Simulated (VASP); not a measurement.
Consider the following.

```
InPd
1.0
    3.24023     0.00000     0.00000
    0.00000     3.24023     0.00000
    0.00000     0.00000     3.30636
In Pd
1 1
Direct
  0.50000   0.50000   0.50000
  0.00000   0.00000   0.00000
```

Calculation: PBE GGA, VASP's PBE PAW potentials (set 64) (plane waves; VASP). Settings: 480 eV cut-off, 10×10×10 Γ-centred mesh, first-order Methfessel-Paxton smearing of 0.10 eV, potentials In_d Pd.

Unless said otherwise, spin-orbit coupling is left out, though it shifts the bands of the heavy elements here.

Predict the energy per atom (σ→0), pressure, band gap (on the k-mesh) with the smallest direct gap where there is one.

The band gap (on the k-mesh) is none (metal, semimetal or under 0.01 eV) and the energy per atom (σ→0) comes out as -4.362 eV/atom. The pressure comes out as 5.22 GPa.

The compound is PdIn in the CsCl type structure. This cell was strained or had an atom moved on purpose. The electron count is odd and the run is not spin-polarised, which forces a metal.
